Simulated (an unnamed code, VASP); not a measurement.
**Cross-check of TiSe2 between VASP and the unnamed code**

Wanted: the spread between two codes on one cell, functional and k mesh. The cell is taken from a series of runs on this material, whose earlier steps may have relaxed, scaled, displaced or heated it; both programs get it as it stands.

Main program and level: unnamed code; plane waves, with VASP 6.6.1 beside it; PBE.

### Step 1. The starting structure

The cell holds 3 atoms: 1 Ti and 2 Se. Cell: a = 3.494 Å, b = 3.467 Å, c = 30.460 Å, α = 90.0°, β = 90.0°, γ = 120.2°. Vacuum lies along c.

### Step 2. VASP: zone-centre phonons, PBE, pair 1

Second derivatives magnify differences that forces hide, and they need a tight electronic threshold.

Lines of VASP's logs that name or quote its potential files are left out.

Contents of INCAR:

```
SYSTEM = TiSe2
PREC = Accurate
ENCUT = 500
EDIFF = 1E-08
NELM = 120
ISMEAR = 0
SIGMA = 0.01
LREAL = .FALSE.
ALGO = Normal
GGA = PE
NBANDS = 18
LASPH = .TRUE.
LORBIT = 11
LWAVE = .FALSE.
LCHARG = .FALSE.
ISIF = 2
IBRION = 8
GGA_COMPAT = .FALSE.
EFERMI = MIDGAP
NELMDL = -8
KPAR = 2
```

Contents of POSCAR:

```
TiSe2
1.0
    3.4935676251      0.0000000000      0.0000000000
   -1.7467838126      2.9952631300      0.0000000000
    0.0000000000      0.0000000000     30.4600000000
Ti Se
1 2
Direct
    0.3327489604      0.6654979208      0.3282994091
    0.6669588531      0.3339177062      0.3815794162
    0.6669588531      0.3339177062      0.2750194019
```

Contents of KPOINTS:

```
Automatic mesh
0
Gamma
9 9 1
0 0 0
```

The projector-augmented-wave data sets are Ti_sv and Se (PBE family, release 64).

The run is started by

```sh
> mpirun -np 2 vasp_std
```

Numbers of over 12 decimals in the logs are rounded to 6 here.

What it wrote:

```text
[banner, memory and clock lines left out]
running    2 mpi-ranks, on    1 nodes
 distrk:  each k-point on    1 cores,    2 groups
 distr:  one band on    1 cores,    1 groups

 POSCAR found type information on POSCAR TiSe
 POSCAR found :  2 types and       3 ions
 LDA part: xc-table for (Slater+PW92), standard interpolation
 POSCAR, INCAR and KPOINTS ok, starting setup
 FFT: planning ... GRIDC
 FFT: planning ... GRID_SOFT
 FFT: planning ... GRID
 WAVECAR not read
 entering main loop
       N       E                     dE             d eps       ncg     rms          rms(c)
DAV:   1     0.167133466450E+03    0.16713E+03   -0.10172E+04  1116   0.954E+02
DAV:   2     0.379581282196E+01   -0.16334E+03   -0.15987E+03  1178   0.234E+02
DAV:   3    -0.197031404674E+02   -0.23499E+02   -0.23395E+02  1578   0.834E+01
DAV:   4    -0.207867132741E+02   -0.10836E+01   -0.10803E+01  1238   0.167E+01
DAV:   5    -0.208744395299E+02   -0.87726E-01   -0.87672E-01  1402   0.369E+00
DAV:   6    -0.208754680702E+02   -0.10285E-02   -0.10284E-02  1204   0.479E-01
DAV:   7    -0.208754930033E+02   -0.24933E-04   -0.24933E-04  1406   0.700E-02
DAV:   8    -0.208754932281E+02   -0.22478E-06   -0.22471E-06  1244   0.734E-03    0.121E+01
DAV:   9    -0.200849491336E+02    0.79054E+00   -0.36019E+01  1142   0.436E+01    0.148E+01
DAV:  10    -0.185688171991E+02    0.15161E+01   -0.45497E+01  1206   0.407E+01    0.623E+00
DAV:  11    -0.178326764022E+02    0.73614E+00   -0.31793E+00  1016   0.145E+01    0.120E+00
DAV:  12    -0.178505943646E+02   -0.17918E-01   -0.17234E-01  1236   0.275E+00    0.116E+00
DAV:  13    -0.178404396647E+02    0.10155E-01   -0.46747E-02  1150   0.177E+00    0.249E-01
DAV:  14    -0.178400823173E+02    0.35735E-03   -0.16488E-03  1100   0.319E-01    0.164E-01
[...]
DAV:  24    -0.178399150592E+02   -0.59615E-05   -0.28345E-07   992   0.317E-03    0.309E-04
DAV:  25    -0.178399168186E+02   -0.17594E-05   -0.28723E-08  1004   0.603E-04    0.400E-04
DAV:  26    -0.178399190058E+02   -0.21872E-05   -0.81873E-08   864   0.132E-03    0.138E-04
DAV:  27    -0.178399193508E+02   -0.34504E-06   -0.28370E-09   896   0.346E-04    0.615E-05
DAV:  28    -0.178399196632E+02   -0.31238E-06   -0.11200E-09   810   0.149E-04    0.395E-05
DAV:  29    -0.178399197247E+02   -0.61527E-07    0.86086E-10   644   0.119E-04    0.193E-05
DAV:  30    -0.178399197467E+02   -0.21975E-07    0.10800E-09   550   0.536E-05    0.117E-05
DAV:  31    -0.178399197496E+02   -0.29058E-08    0.12083E-09   546   0.240E-05
   1 F= -.17839920E+02 E0= -.17839920E+02  d E =0.000000E+00
 Linear response reoptimize wavefunctions to high precision
DAV:   1    -0.178399197514E+02   -0.18531E-08    0.12089E-09   570   0.200E-05
DAV:   2    -0.178399197514E+02    0.25466E-10    0.12239E-09   534   0.724E-06
DAV:   3    -0.178399197514E+02   -0.14552E-10    0.12206E-09   524   0.289E-06
 Linear response DOF=           6
 Linear response progress:
  Degree of freedom:   1/  6
       N       E                     dE             d eps       ncg     rms          rms(c)
RMM:   1    -0.723652197714E+00   -0.72365E+00    0.10314E+01  1506   0.131E+02
RMM:   2    -0.697391535402E+00    0.26261E-01   -0.28530E-01  2438   0.427E+00    0.217E-01
RMM:   3    -0.694864652551E+00    0.25269E-02   -0.21841E-02  2756   0.911E-01    0.114E-01
RMM:   4    -0.694990987855E+00   -0.12634E-03   -0.15934E-02  3061   0.480E-01    0.355E-02
RMM:   5    -0.696349675370E+00   -0.13587E-02   -0.10604E-03  3122   0.162E-01    0.174E-02
RMM:   6    -0.697104907720E+00   -0.75523E-03   -0.33519E-04  3057   0.742E-02    0.614E-03
RMM:   7    -0.697075667132E+00    0.29241E-04   -0.43546E-05  3206   0.317E-02    0.285E-03
RMM:   8    -0.697032453468E+00    0.43214E-04   -0.13087E-05  3298   0.152E-02    0.141E-03
RMM:   9    -0.697079789253E+00   -0.47336E-04   -0.13657E-06  3376   0.683E-03    0.271E-04
RMM:  10    -0.697076750713E+00    0.30385E-05    0.57692E-08  3450   0.330E-03    0.130E-04
RMM:  11    -0.697079146719E+00   -0.23960E-05    0.19447E-07  3464   0.178E-03    0.108E-04
RMM:  12    -0.697084583771E+00   -0.54371E-05    0.53580E-08  3301   0.963E-04    0.437E-05
[...]
RMM:   9    -0.694908988528E+00   -0.34139E-04   -0.67414E-06  2042   0.855E-03    0.334E-04
RMM:  10    -0.694911301907E+00   -0.23134E-05   -0.42064E-06  2160   0.417E-03    0.233E-04
RMM:  11    -0.694916582935E+00   -0.52810E-05   -0.26075E-06  1989   0.247E-03    0.152E-04
RMM:  12    -0.694921721140E+00   -0.51382E-05   -0.20983E-06  2034   0.146E-03    0.522E-05
RMM:  13    -0.694922125677E+00   -0.40454E-06   -0.34781E-06  2108   0.898E-04    0.276E-05
RMM:  14    -0.694921905184E+00    0.22049E-06   -0.29615E-06  2182   0.593E-04    0.322E-05
RMM:  15    -0.694923046317E+00   -0.11411E-05   -0.25868E-06  1926   0.450E-04    0.118E-05
RMM:  16    -0.694923059490E+00   -0.13173E-07   -0.24610E-06  2162   0.341E-04    0.112E-05
RMM:  17    -0.694923000695E+00    0.58795E-07   -0.21579E-06  2095   0.277E-04    0.123E-05
RMM:  18    -0.694923255858E+00   -0.25516E-06   -0.19307E-06  1965   0.239E-04    0.326E-06
RMM:  19    -0.694923128394E+00    0.12746E-06   -0.17382E-06  1859   0.207E-04    0.146E-05
RMM:  20    -0.694923118168E+00    0.10225E-07   -0.15798E-06  2018   0.180E-04    0.164E-05
[...]
RMM:  14    -0.781628260325E+00   -0.23297E-05   -0.14386E-07  1809   0.221E-03    0.584E-05
RMM:  15    -0.781627877807E+00    0.38252E-06    0.81734E-08  1998   0.169E-03    0.663E-05
RMM:  16    -0.781628215240E+00   -0.33743E-06    0.13083E-06  2112   0.129E-03    0.125E-04
RMM:  17    -0.781629078045E+00   -0.86280E-06    0.50144E-07  1859   0.107E-03    0.172E-04
RMM:  18    -0.781628624920E+00    0.45312E-06    0.57241E-07  1919   0.901E-04    0.204E-04
RMM:  19    -0.781628234685E+00    0.39024E-06    0.25679E-07  1919   0.752E-04    0.281E-04
RMM:  20    -0.781628010685E+00    0.22400E-06    0.86741E-07  1896   0.647E-04    0.367E-04
RMM:  21    -0.781628011741E+00   -0.10562E-08   -0.14031E-06  2055   0.535E-04    0.406E-04
RMM:  22    -0.781628011981E+00   -0.23923E-09   -0.43504E-07  1991   0.456E-04    0.413E-04
RMM:  23    -0.781627977893E+00    0.34088E-07   -0.10177E-06  1881   0.398E-04    0.419E-04
 first order change of Fermi-energy  -0.25827E-03
 force on displaced ion       1 direction 3 :   0.000  -0.000 -12.206
 Linear response progress:
  Degree of freedom:   4/  6
       N       E                     dE             d eps       ncg     rms          rms(c)
RMM:   1    -0.791996969939E-01   -0.79200E-01   -0.19140E-03  3630   0.142E+00
RMM:   2    -0.748625765182E-01    0.43371E-02   -0.45324E-03  2827   0.364E-01    0.730E-02
RMM:   3    -0.752455601113E-01   -0.38298E-03   -0.11136E-03  3366   0.137E-01    0.439E-02
RMM:   4    -0.757922749642E-01   -0.54671E-03   -0.32979E-04  3290   0.844E-02    0.781E-03
RMM:   5    -0.757601379934E-01    0.32137E-04   -0.96409E-05  3740   0.374E-02    0.504E-03
RMM:   6    -0.757563939784E-01    0.37440E-05   -0.19766E-05  3759   0.163E-02    0.228E-03
RMM:   7    -0.757689960111E-01   -0.12602E-04   -0.17288E-06  3819   0.759E-03    0.124E-03
RMM:   8    -0.757742306449E-01   -0.52346E-05    0.12083E-06  3809   0.375E-03    0.333E-04
RMM:   9    -0.757748692305E-01   -0.63859E-06    0.51760E-06  3844   0.189E-03    0.288E-04
RMM:  10    -0.757754943628E-01   -0.62513E-06   -0.91938E-07  3826   0.103E-03    0.838E-05
RMM:  11    -0.757753485451E-01    0.14582E-06    0.16437E-06  3866   0.555E-04    0.392E-05
RMM:  12    -0.757750469973E-01    0.30155E-06   -0.30023E-07  3877   0.300E-04    0.297E-05
RMM:  13    -0.757751482561E-01   -0.10126E-06    0.40442E-07  3827   0.174E-04    0.186E-05
RMM:  14    -0.757750719262E-01    0.76330E-07   -0.31559E-08  3892   0.972E-05    0.673E-06
RMM:  15    -0.757750793400E-01   -0.74138E-08    0.10123E-07  3982   0.556E-05    0.354E-06
RMM:  16    -0.757750841528E-01   -0.48128E-08   -0.17224E-08  3928   0.315E-05    0.587E-06
 first order change of Fermi-energy  -0.22211E-03
 force on displaced ion       2 direction 1 :  -2.405   0.024  -0.004
 Linear response progress:
  Degree of freedom:   5/  6
       N       E                     dE             d eps       ncg     rms          rms(c)
RMM:   1    -0.788278659527E-01   -0.78828E-01   -0.19984E-03  2192   0.141E+00
RMM:   2    -0.745965009427E-01    0.42314E-02   -0.46106E-03  1745   0.363E-01    0.732E-02
RMM:   3    -0.749803589075E-01   -0.38386E-03   -0.11407E-03  2025   0.135E-01    0.441E-02
RMM:   4    -0.755295400724E-01   -0.54918E-03   -0.30393E-04  1989   0.841E-02    0.817E-03
RMM:   5    -0.755011655351E-01    0.28375E-04   -0.92425E-05  2185   0.391E-02    0.668E-03
RMM:   6    -0.754929682039E-01    0.81973E-05   -0.16939E-05  2093   0.193E-02    0.402E-03
RMM:   7    -0.754979890166E-01   -0.50208E-05   -0.32240E-06  2188   0.960E-03    0.196E-03
RMM:   8    -0.755082808144E-01   -0.10292E-04   -0.29841E-06  2304   0.489E-03    0.874E-04
RMM:   9    -0.755108479753E-01   -0.25672E-05    0.48221E-06  2357   0.229E-03    0.394E-04
RMM:  10    -0.755121875060E-01   -0.13395E-05    0.61092E-07  2389   0.121E-03    0.115E-04
RMM:  11    -0.755121853630E-01    0.21430E-08    0.16677E-06  2402   0.634E-04    0.387E-05
RMM:  12    -0.755121269944E-01    0.58369E-07   -0.35040E-07  2418   0.340E-04    0.169E-05
RMM:  13    -0.755121076982E-01    0.19296E-07    0.34210E-07  2379   0.184E-04    0.113E-05
RMM:  14    -0.755120716522E-01    0.36046E-07   -0.15453E-07  2387   0.102E-04    0.704E-06
RMM:  15    -0.755120724660E-01   -0.81384E-09    0.93284E-08  2387   0.556E-05    0.365E-06
 first order change of Fermi-energy   0.56266E+00
 force on displaced ion       2 direction 2 :   0.000  -2.284  -0.092
 Linear response progress:
  Degree of freedom:   6/  6
       N       E                     dE             d eps       ncg     rms          rms(c)
RMM:   1    -0.128840626917E+00   -0.12884E+00    0.12619E-02  2152   0.155E+00
RMM:   2    -0.123588544464E+00    0.52521E-02   -0.47068E-03  1806   0.357E-01    0.126E-01
RMM:   3    -0.123761920944E+00   -0.17338E-03   -0.96136E-04  1751   0.218E-01    0.124E-01
RMM:   4    -0.123663831634E+00    0.98089E-04   -0.44535E-04  1793   0.159E-01    0.552E-02
RMM:   5    -0.123770236085E+00   -0.10640E-03   -0.19492E-04  2019   0.725E-02    0.186E-02
RMM:   6    -0.123799580521E+00   -0.29344E-04   -0.59112E-05  2154   0.422E-02    0.121E-02
RMM:   7    -0.123786451398E+00    0.13129E-04   -0.15875E-05  2136   0.216E-02    0.415E-03
RMM:   8    -0.123788723048E+00   -0.22717E-05   -0.41441E-06  2208   0.105E-02    0.140E-03
RMM:   9    -0.123790213303E+00   -0.14903E-05   -0.93790E-07  2303   0.495E-03    0.939E-04
RMM:  10    -0.123791246713E+00   -0.10334E-05   -0.27260E-06  2239   0.280E-03    0.297E-04
RMM:  11    -0.123791294827E+00   -0.48114E-07   -0.78830E-07  2309   0.135E-03    0.230E-04
RMM:  12    -0.123791510692E+00   -0.21587E-06   -0.13996E-06  2093   0.883E-04    0.140E-04
RMM:  13    -0.123792028495E+00   -0.51780E-06   -0.10168E-06  2121   0.566E-04    0.111E-04
RMM:  14    -0.123792339286E+00   -0.31079E-06   -0.99158E-07  2278   0.330E-04    0.351E-05
RMM:  15    -0.123792502546E+00   -0.16326E-06    0.44678E-08  2298   0.172E-04    0.350E-05
RMM:  16    -0.123792610533E+00   -0.10799E-06   -0.12399E-07  2164   0.130E-04    0.139E-05
RMM:  17    -0.123792623406E+00   -0.12873E-07   -0.18618E-08  2235   0.820E-05    0.236E-05
RMM:  18    -0.123792654614E+00   -0.31208E-07   -0.95615E-08  2298   0.495E-05    0.136E-05
RMM:  19    -0.123792672056E+00   -0.17442E-07   -0.23933E-08  2253   0.315E-05    0.331E-06
RMM:  20    -0.123792679679E+00   -0.76230E-08   -0.34061E-09  2125   0.209E-05    0.258E-06
 first order change of Fermi-energy   0.83220E+00
 force on displaced ion       2 direction 3 :   0.000  -0.049  -9.631
 Linear response finished
```

From OUTCAR (step 2):

```text
ion  position               nearest neighbor table
   1  0.333  0.665  0.328-   2 2.58   3 2.58   2 2.58   2 2.58   3 2.58   3 2.58
   2  0.667  0.334  0.382-   1 2.58   1 2.58   1 2.58
   3  0.667  0.334  0.275-   1 2.58   1 2.58   1 2.58

  LATTYP: Found a base centered orthorhombic cell.
 ALAT       =     3.4935676251
 B/A-ratio  =     1.7147302995
 C/A-ratio  =     8.7188808887

 Subroutine GETGRP returns: Found  4 space group operations
 (whereof  2 operations were pure point group operations)

The static configuration has the point symmetry C_1h.
 The point group associated with its full space group is C_2v.

 Found     25 irreducible k-points:

   k-points           NKPTS =     25   k-points in BZ     NKDIM =     25   number of bands    NBANDS=     18

   dimension x,y,z NGX =    28 NGY =   28 NGZ =  224
   dimension x,y,z NGXF=    56 NGYF=   56 NGZF=  448

   ENCUT  =  500.0 eV  36.75 Ry    6.06 a.u.   6.37  6.32 55.54*2*pi/ulx,y,z

   NELECT =      24.0000    total number of electrons

 k-points in reciprocal lattice and weights: Automatic mesh
   0.00000000  0.00000000  0.00000000       0.012
   0.11111111  0.00000000  0.00000000       0.049
   0.22222222  0.00000000  0.00000000       0.049
   0.33333333  0.00000000  0.00000000       0.049
   0.44444444  0.00000000  0.00000000       0.049
   0.00000000  0.11111111  0.00000000       0.025
   0.11111111  0.11111111  0.00000000       0.049
   0.22222222  0.11111111  0.00000000       0.049
   0.33333333  0.11111111  0.00000000       0.049
[...]
0.00000000  0.44444444  0.00000000       0.025
   0.11111111  0.44444444  0.00000000       0.025

 average (electrostatic) potential at core
       1 -84.9512       2 -61.2452       3 -61.2452

  Total        0.2014694      0.5362423      0.0623110     -0.0000000      0.0000000      0.0000000
  in kB        1.0127111      2.6954896      0.3132139     -0.0000000      0.0000000      0.0000000
  external PRESSURE =       1.3404715 kB  Pullay stress =       0.0000000 kB

  energy-cutoff  :      500.00
  volume of cell :      318.74
      direct lattice vectors                 reciprocal lattice vectors
     3.493567625  0.000000000  0.000000000     0.286240344  0.166930242  0.000000000
    -1.746783813  2.995263130  0.000000000     0.000000000  0.333860485  0.000000000
     0.000000000  0.000000000 30.460000000     0.000000000  0.000000000  0.032829941

 POSITION                                       TOTAL-FORCE (eV/Angst)
 -----------------------------------------------------------------------------------
     -0.00000      1.99334     10.00000         0.000000     -0.000649      0.000000
      1.74678      1.00017     11.62291        -0.000000      0.000325      0.022769
      1.74678      1.00017      8.37709        -0.000000      0.000325     -0.022769
 -----------------------------------------------------------------------------------
    total drift:                                0.000000      0.000106      0.000002

 Eigenvectors and eigenvalues of the dynamical matrix
 ----------------------------------------------------

   1 f  =    9.008791 THz    56.603906 2PiTHz  300.500938 cm-1    37.257351 meV
             X         Y         Z           dx          dy          dz
     -0.000000  1.993341 10.000000     0.000000   -0.000000   -0.876170
      1.746784  1.000171 11.622909    -0.000000    0.004076    0.340803
      1.746784  1.000171  8.377091     0.000000   -0.004076    0.340803

   2 f  =    6.795603 THz    42.698030 2PiTHz  226.676903 cm-1    28.104341 meV
             X         Y         Z           dx          dy          dz
     -0.000000  1.993341 10.000000     0.875787   -0.000000    0.000000
      1.746784  1.000171 11.622909    -0.341319    0.000000    0.000000
      1.746784  1.000171  8.377091    -0.341319    0.000000   -0.000000

   3 f  =    6.672572 THz    41.925006 2PiTHz  222.573044 cm-1    27.595528 meV
             X         Y         Z           dx          dy          dz
     -0.000000  1.993341 10.000000    -0.000000   -0.869626    0.000000
      1.746784  1.000171 11.622909     0.000000    0.338885    0.083859
      1.746784  1.000171  8.377091     0.000000    0.338885   -0.083859

   4 f  =    6.380716 THz    40.091223 2PiTHz  212.837785 cm-1    26.388510 meV
             X         Y         Z           dx          dy          dz
     -0.000000  1.993341 10.000000     0.000000    0.103962    0.000000
      1.746784  1.000171 11.622909    -0.000000   -0.040353    0.702116
      1.746784  1.000171  8.377091    -0.000000   -0.040353   -0.702116

   5 f  =    2.032040 THz    12.767685 2PiTHz   67.781563 cm-1     8.403839 meV
             X         Y         Z           dx          dy          dz
     -0.000000  1.993341 10.000000     0.000000    0.000000    0.000000
      1.746784  1.000171 11.622909    -0.707107    0.000000   -0.000000
      1.746784  1.000171  8.377091     0.707107   -0.000000   -0.000000

   6 f  =    1.943745 THz    12.212911 2PiTHz   64.836357 cm-1     8.038680 meV
             X         Y         Z           dx          dy          dz
     -0.000000  1.993341 10.000000    -0.000000    0.000000   -0.004864
      1.746784  1.000171 11.622909    -0.000000   -0.707095    0.002204
      1.746784  1.000171  8.377091     0.000000    0.707095    0.002204

   7 f/i=    0.002614 THz     0.016424 2PiTHz    0.087192 cm-1     0.010810 meV
             X         Y         Z           dx          dy          dz
     -0.000000  1.993341 10.000000    -0.000000    0.482641    0.000000
      1.746784  1.000171 11.622909    -0.000000    0.619297   -0.000139
      1.746784  1.000171  8.377091    -0.000000    0.619297    0.000139

   8 f/i=    0.002764 THz     0.017365 2PiTHz    0.092187 cm-1     0.011430 meV
             X         Y         Z           dx          dy          dz
     -0.000000  1.993341 10.000000     0.482697    0.000000    0.000000
      1.746784  1.000171 11.622909     0.619275    0.000000    0.000000
      1.746784  1.000171  8.377091     0.619275    0.000000    0.000000

   9 f/i=    0.003823 THz     0.024018 2PiTHz    0.127508 cm-1     0.015809 meV
             X         Y         Z           dx          dy          dz
     -0.000000  1.993341 10.000000    -0.000000   -0.000000    0.481979
      1.746784  1.000171 11.622909    -0.000000    0.000273    0.619555
      1.746784  1.000171  8.377091    -0.000000   -0.000273    0.619555

 ELASTIC MODULI CONTR FROM IONIC RELAXATION (kBar)
 Direction    XX          YY          ZZ          XY          YZ          ZX
 --------------------------------------------------------------------------------
 XX         -34.3311    -14.3224    -92.5161      0.0000     -0.0000      0.0000
 YY         -14.3224    -36.2409    -93.1074      0.0000      0.0000     -0.0000
 ZZ         -92.5161    -93.1074   -347.4928      0.0000      0.0000      0.0000
 XY           0.0000      0.0000      0.0000     -9.9118     -0.0000     -0.0000
 YZ          -0.0000      0.0000      0.0000     -0.0000    -32.9320      0.0000
 ZX           0.0000     -0.0000      0.0000     -0.0000      0.0000    -25.9542
 --------------------------------------------------------------------------------
```

(Part 1 of 2 ends here.)

[Lines on the potential files, build, host, timing and source positions are cut from VASP's logs without a mark.]

[Logs are printed without paths, hosts, clocks, repeated set-up lines and the standing remarks that a program may print on its own settings, such as how far it seeks lower states.]

[Hosts, paths, dates, database ids (printed as entryN), source tags and the programs' standing remarks are cut or masked in the printed files.]

[VASP runs that did not converge can be left out without a line of their own.]
